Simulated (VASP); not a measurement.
A convergence study with VASP on Eu (bcc): a few settings are varied, all else stays as given below, so the limit is that of these other settings. The cell's lengths are 1 % over those of the tabulated start, so it is off equilibrium.

```
CELL_PARAMETERS angstrom
     -2.31290     2.31290     2.31290
      2.31290    -2.31290     2.31290
      2.31290     2.31290    -2.31290
ATOMIC_POSITIONS crystal
  Eu 0.00000 0.00000 0.00000
```

All values below come from PBE GGA, VASP's PBE PAW potentials (set 64) (plane waves; VASP 6.6.1). The last row used: LREAL = Auto, 600 eV cut-off, 10×10×10 Γ-centred mesh, first-order Methfessel-Paxton smearing of 0.10 eV, potentials Eu_2.

The 4f electrons are frozen in the core of the lanthanide potential, so the 4f levels and their magnetism are missing.

```
setting                                        E (eV/atom)  pressure (GPa)  plane waves
---------------------------------------------  -----------  --------------  -----------
ENCUT = 300, LREAL = .FALSE., PREC = Normal        -1.8384           -1.22          603
ENCUT = 400, LREAL = .FALSE., PREC = Normal        -1.8386           -1.22          935
ENCUT = 500, LREAL = .FALSE., PREC = Normal        -1.8387           -1.22         1274
ENCUT = 600, LREAL = .FALSE., PREC = Normal        -1.8386           -1.22         1686
ENCUT = 500, LREAL = .FALSE., PREC = Accurate      -1.8387           -1.21         1274
ENCUT = 600, LREAL = .FALSE., PREC = Accurate      -1.8386           -1.21         1686
ENCUT = 300, LREAL = Auto, PREC = Normal           -1.8386           -1.23          603
ENCUT = 400, LREAL = Auto, PREC = Normal           -1.8387           -1.22          935
ENCUT = 500, LREAL = Auto, PREC = Normal           -1.8389           -1.22         1274
ENCUT = 600, LREAL = Auto, PREC = Normal           -1.8389           -1.21         1686
ENCUT = 300, LREAL = Auto, PREC = Accurate         -1.8386           -1.22          603
ENCUT = 400, LREAL = Auto, PREC = Accurate         -1.8388           -1.21          935
ENCUT = 500, LREAL = Auto, PREC = Accurate         -1.8389           -1.22         1274
ENCUT = 600, LREAL = Auto, PREC = Accurate         -1.8389           -1.22         1686
```

Left out are rungs that failed or repeat a setting and relaxations that didn't move; long series are thinned to 24 rows.

The compound is Eu in the bcc structure. The cell was not relaxed at this level.
